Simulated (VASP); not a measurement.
# Y3GePb (Pm-3m) in VASP: relaxation of cell and atoms with r2SCAN

Aim: the relaxation of cell and atoms of Y3GePb with r2SCAN.

Everything below comes from runs of VASP 6.6.1. Logs are shortened: lines on timing, memory, paths and dates and some standing lists are left out, and cuts for length are marked.

**1. The cell of the first run**

Symmetry: Pm-3m, No. 221, cubic system. The conventional cell has a = 5.370 Å, b = 5.370 Å, c = 5.370 Å, α = 90.00°, β = 90.00°, γ = 90.00°. Pb (site symmetry m-3m) has 12 Y at 3.80 Å and 8 Ge at 4.65 Å within 5.0 Å. Ge (site symmetry m-3m) has 6 Y at 2.69 Å within 3.5 Å. Y (site symmetry 4/mmm) has 2 Ge at 2.69 Å within 3.5 Å.

**2. Relaxation of cell and atoms, r2SCAN**

File POSCAR:

```
Y3GePb
1.0
    5.3700000000      0.0000000000      0.0000000000
    0.0000000000      5.3700000000      0.0000000000
    0.0000000000      0.0000000000      5.3700000000
Pb Ge Y
1 1 3
Direct
    0.0000000000      0.0000000000      0.0000000000
    0.5000000000      0.5000000000      0.5000000000
    0.5000000000      0.5000000000      0.0000000000
    0.0000000000      0.5000000000      0.5000000000
    0.5000000000      0.0000000000      0.5000000000
```

File INCAR.step1:

```
PREC = Accurate
ENCUT = 600
ISMEAR = 1
SIGMA = 0.1
LREAL = False
LASPH = True
NELM = 60
GGA = PE
ALGO = Normal
EDIFF = 1E-4
LWAVE = True
LCHARG = False
```

File INCAR.step2:

```
PREC = Accurate
ENCUT = 600
EDIFF = 1E-6
ISMEAR = 1
SIGMA = 0.1
LREAL = False
LASPH = True
NELM = 60
ALGO = Normal
ISIF = 3
LWAVE = False
LCHARG = False
METAGGA = R2SCAN
LMIXTAU = True
IBRION = 2
NSW = 80
EDIFFG = -0.03
ISTART = 1
```

File KPOINTS:

```
Automatic mesh
0
Gamma
  4 4 4
```

Potentials or basis: VASP PAW PBE potentials, release 64 (Pb_d, Ge_d, Y_sv).

Command:

```console
cat potpaw_PBE.64/Pb_d/POTCAR potpaw_PBE.64/Ge_d/POTCAR potpaw_PBE.64/Y_sv/POTCAR > POTCAR
cp INCAR.step1 INCAR
mpirun -np 1 vasp_std > vasp.out
cp INCAR.step2 INCAR
mpirun -np 1 vasp_std > vasp.out
```

OUTCAR:

```text
PREC = Accurate
   ENCUT = 600
   EDIFF = 1E-6
   ISMEAR = 1
   LREAL = False
   LASPH = True
   NELM = 60
   ISIF = 3
   METAGGA = R2SCAN
   IBRION = 2
   NSW = 80
   EDIFFG = -0.03
   ISTART = 1

 ion  position               nearest neighbor table
   1  0.000  0.000  0.000-   3 3.80   4 3.80   5 3.80   4 3.80   5 3.80   3 3.80   4 3.80   4 3.80
                             3 3.80   5 3.80   5 3.80   3 3.80
   2  0.500  0.500  0.500-   3 2.69   4 2.69   5 2.69   3 2.69   5 2.69   4 2.69
   3  0.500  0.500  0.000-   2 2.69   2 2.69   4 3.80   5 3.80   1 3.80   4 3.80   5 3.80   1 3.80
                             5 3.80   5 3.80   1 3.80   4 3.80   4 3.80   1 3.80
   4  0.000  0.500  0.500-   2 2.69   2 2.69   3 3.80   5 3.80   1 3.80   3 3.80   1 3.80   5 3.80
                             1 3.80   1 3.80   3 3.80   5 3.80   3 3.80   5 3.80
   5  0.500  0.000  0.500-   2 2.69   2 2.69   3 3.80   4 3.80   1 3.80   3 3.80   1 3.80   3 3.80
                             4 3.80   3 3.80   1 3.80   4 3.80   1 3.80   4 3.80

  LATTYP: Found a simple cubic cell.
 ALAT       =     5.3700000000

  Lattice vectors:

 A1 = (   5.3700000000,   0.0000000000,   0.0000000000)
 A2 = (   0.0000000000,   5.3700000000,   0.0000000000)
 A3 = (   0.0000000000,   0.0000000000,   5.3700000000)

Analysis of symmetry for initial positions (statically):
=====================================================================
 Subroutine PRICEL returns:
 Original cell was already a primitive cell.

 Routine SETGRP: Setting up the symmetry group for a
 simple cubic supercell.

 Subroutine GETGRP returns: Found 48 space group operations
 (whereof 48 operations were pure point group operations)
 out of a pool of 48 trial point group operations.

The static configuration has the point symmetry O_h .

Analysis of symmetry for dynamics (positions and initial velocities):
=====================================================================
 Subroutine PRICEL returns:
 Original cell was already a primitive cell.

 Routine SETGRP: Setting up the symmetry group for a
 simple cubic supercell.

 Subroutine GETGRP returns: Found 48 space group operations
 (whereof 48 operations were pure point group operations)
 out of a pool of 48 trial point group operations.

The dynamic configuration has the point symmetry O_h .

 Subroutine INISYM returns: Found 48 space group operations
 (whereof 48 operations are pure point group operations),
 and found     1 'primitive' translations

----------------------------------------------------------------------------------------

                                     Primitive cell

  volume of cell :     154.8542

  direct lattice vectors                    reciprocal lattice vectors
     5.370000000  0.000000000  0.000000000     0.186219739  0.000000000  0.000000000
     0.000000000  5.370000000  0.000000000     0.000000000  0.186219739  0.000000000
     0.000000000  0.000000000  5.370000000     0.000000000  0.000000000  0.186219739

  length of vectors
     5.370000000  5.370000000  5.370000000     0.186219739  0.186219739  0.186219739

  position of ions in fractional coordinates (direct lattice)
     0.000000000  0.000000000  0.000000000
     0.500000000  0.500000000  0.500000000
     0.500000000  0.500000000  0.000000000
     0.000000000  0.500000000  0.500000000
     0.500000000  0.000000000  0.500000000

  ion indices of the primitive-cell ions
   primitive index   ion index
                 1           1
                 2           2
                 3           3
                 4           4
[... 63 lines left out ...]
   NFREE  =      1    steps in history (QN), initial steepest desc. (CG)
   ISIF   =      3    stress and relaxation
   ISYM   =      2    0-nonsym 1-usesym 2-fastsym
   POTIM  = 0.5000    time-step for ionic-motion
   TEBEG  =    0.0;   TEEND  =   0.0 temperature during run
   PSTRESS=    0.0 pullay stress
   NELECT =      61.0000    total number of electrons
   NUPDOWN=      -1.0000    fix difference up-down
   EMIN   =  10.00;   EMAX   =-10.00  energy-range for DOS
   EFERMI =   0.00;   METHOD = LEGACY
   ISMEAR =     1;   SIGMA  =   0.10  broadening in eV -4-tet -1-fermi 0-gaus
   EFERMI_NEDOS =   21; number of points for ismear=-14 and -15
   IALGO  =     38    algorithm
   IMIX   =      4    mixing-type and parameters
     AMIX     =   0.40;   BMIX     =  1.00
     AMIX_MAG =   1.60;   BMIX_MAG =  1.00
  volume/ion in A,a.u.               =      30.97       209.00
  Fermi-wavevector in a.u.,A,eV,Ry     =   1.200081  2.267824 19.595028  1.440194
  Thomas-Fermi vector in A             =   2.335926
   LORBIT       =      0    0 simple, 1 ext, 2 COOP (PROOUT), +10 PAW based schemes
   METAGGA = R2SCAN    functional components
   LHFCALC =     F    Hartree Fock is set to
   AEXX    =    0.0000 exact exchange contribution
   IVDW    =     0    specifies the selected vdW correction
   LEPSILON=     F    determine dielectric tensor
   LRPA    =     F    only Hartree local field effects (RPA)
 conjugate gradient relaxation of ions
 non-spin polarized calculation
 Methfessel and Paxton  Order N= 1 SIGMA  =   0.10
  energy-cutoff  :      600.00
  volume of cell :      154.85
 maximum number of plane-waves:      5232
 NGX is ok and might be reduce to    48
   NGX = 21   NGY = 21   NGZ = 21

--------------------------------------- Ionic step        1  -------------------------------------------

 number of electron      60.9999988 magnetization

 Free energy of the ion-electron system (eV)
  ---------------------------------------------------
  ext. energy  EPLUGINS =         0.00000000
  ---------------------------------------------------
  free energy    TOTEN  =      -133.75578792 eV

  energy without entropy =     -133.75457945  energy(sigma->0) =     -133.75538510

------------------------ aborting loop because EDIFF is reached ----------------------------------------

  FORCE on cell =-STRESS in cart. coord.  units (eV):
  Direction    XX          YY          ZZ          XY          YZ          ZX
  --------------------------------------------------------------------------------------
  -------------------------------------------------------------------------------------
  Total        0.2295240      0.2295240      0.2295240     -0.0000000     -0.0000000      0.0000000
  in kB        2.3747385      2.3747385      2.3747385     -0.0000000     -0.0000000      0.0000000
  external PRESSURE =       2.3747385 kB  Pullay stress =       0.0000000 kB

 VOLUME and BASIS-vectors are now :
 -----------------------------------------------------------------------------
  energy-cutoff  :      600.00
  volume of cell :      154.85
      direct lattice vectors                 reciprocal lattice vectors
     5.370000000  0.000000000  0.000000000     0.186219739  0.000000000  0.000000000
     0.000000000  5.370000000  0.000000000     0.000000000  0.186219739  0.000000000
     0.000000000  0.000000000  5.370000000     0.000000000  0.000000000  0.186219739

 POSITION                                       TOTAL-FORCE (eV/Angst)
 -----------------------------------------------------------------------------------
      0.00000      0.00000      0.00000         0.000000      0.000000      0.000000
      2.68500      2.68500      2.68500         0.000000      0.000000      0.000000
      2.68500      2.68500      0.00000         0.000000      0.000000      0.000000
      0.00000      2.68500      2.68500         0.000000      0.000000      0.000000
      2.68500      0.00000      2.68500         0.000000      0.000000      0.000000
 -----------------------------------------------------------------------------------
    total drift:                                0.000000     -0.000000     -0.000000

  FREE ENERGIE OF THE ION-ELECTRON SYSTEM (eV)
  ---------------------------------------------------
  free  energy   TOTEN  =      -133.7557879214 eV

  energy  without entropy=     -133.7545794529  energy(sigma->0) =     -133.75538510

--------------------------------------- Ionic step        2  -------------------------------------------

 number of electron      60.9999988 magnetization

 Free energy of the ion-electron system (eV)
  ---------------------------------------------------
  ext. energy  EPLUGINS =         0.00000000
  ---------------------------------------------------
  free energy    TOTEN  =      -133.75629739 eV

  energy without entropy =     -133.75542316  energy(sigma->0) =     -133.75600598

 E-fermi :   4.2999     XC(G=0): -10.1115

 val. band max:        4.0918436293   @ k =   0.2500   0.2500   0.0000
 cond. band min:       4.3170047643   @ k =   0.2500   0.0000   0.0000
 fundamental gap:      0.2251611349
 Fermi energy:         4.2999254829

 k-point     1 :       0.0000    0.0000    0.0000
  band No.  band energies     occupation
      1     -40.6609      2.00000
      2     -40.6262      2.00000
      3     -40.6262      2.00000
      4     -20.3455      2.00000
      5     -20.3455      2.00000
      6     -20.2992      2.00000
[... 379 lines left out ...]
     35       5.5832     -0.00000
     36       5.5832     -0.00000

------------------------ aborting loop because EDIFF is reached ----------------------------------------

  FORCE on cell =-STRESS in cart. coord.  units (eV):
  Direction    XX          YY          ZZ          XY          YZ          ZX
  --------------------------------------------------------------------------------------
  -------------------------------------------------------------------------------------
  Total       -0.0847327     -0.0847327     -0.0847327     -0.0000000     -0.0000000      0.0000000
  in kB       -0.8708763     -0.8708763     -0.8708763     -0.0000000     -0.0000000      0.0000000
  external PRESSURE =      -0.8708763 kB  Pullay stress =       0.0000000 kB

 VOLUME and BASIS-vectors are now :
 -----------------------------------------------------------------------------
  energy-cutoff  :      600.00
  volume of cell :      155.89
      direct lattice vectors                 reciprocal lattice vectors
     5.381892237 -0.000000000  0.000000000     0.185808254  0.000000000 -0.000000000
    -0.000000000  5.381892237 -0.000000000     0.000000000  0.185808254  0.000000000
     0.000000000 -0.000000000  5.381892237    -0.000000000  0.000000000  0.185808254

 POSITION                                       TOTAL-FORCE (eV/Angst)
 -----------------------------------------------------------------------------------
      0.00000      0.00000      0.00000        -0.000000      0.000000      0.000000
      2.69095      2.69095      2.69095         0.000000     -0.000000      0.000000
      2.69095      2.69095      0.00000        -0.000000      0.000000      0.000000
      0.00000      2.69095      2.69095        -0.000000      0.000000      0.000000
      2.69095     -0.00000      2.69095        -0.000000      0.000000      0.000000
 -----------------------------------------------------------------------------------
    total drift:                                0.000000     -0.000000     -0.000000

  FREE ENERGIE OF THE ION-ELECTRON SYSTEM (eV)
  ---------------------------------------------------
  free  energy   TOTEN  =      -133.7562973911 eV

  energy  without entropy=     -133.7554231621  energy(sigma->0) =     -133.75600598

 reached required accuracy - stopping structural energy minimisation
```

Run time: 19 min. Hardware: 1 thread of AMD EPYC 7R13, shared host; peak memory 0.42 GiB.

What came out:

* Free energy: -133.7563 eV
* Relaxed volume: 31.18 Å³/atom
* Relaxed cell: a = 5.382 Å, b = 5.382 Å, c = 5.382 Å, α = 90.00°, β = 90.00°, γ = 90.00°
* Space group after relaxing (to 0.1 Å): Pm-3m (No. 221)
* Energy gained by relaxing: 0.1 meV/atom
* Ionic steps: 2
* Pressure after relaxing: -0.1 GPa
* Band gap on the k mesh: zero (an odd number of electrons rules out a gap without spin polarisation)

The path:
```csv
step,energy change (eV),largest force (eV/Å),pressure (GPa),volume (Å³)
1,0.0000,0.0000,0.24,154.85
2,-0.0005,0.0000,-0.09,155.89
```

Final structure:
```
Pb Ge Y
1.0
     5.38189    0.00000    0.00000
     0.00000    5.38189    0.00000
     0.00000    0.00000    5.38189
Pb Ge Y
1 1 3
Direct
  0.00000 0.00000 0.00000
  0.50000 0.50000 0.50000
  0.50000 0.50000 0.00000
  0.00000 0.50000 0.50000
  0.50000 0.00000 0.50000
```

Caveat: the PAW data sets were made with another functional, which shifts forces and pressure a little; spin-orbit coupling is left out, which moves the levels of the heavy elements.

The gap in the log of VASP goes by the Fermi energy; the results here count the filled bands.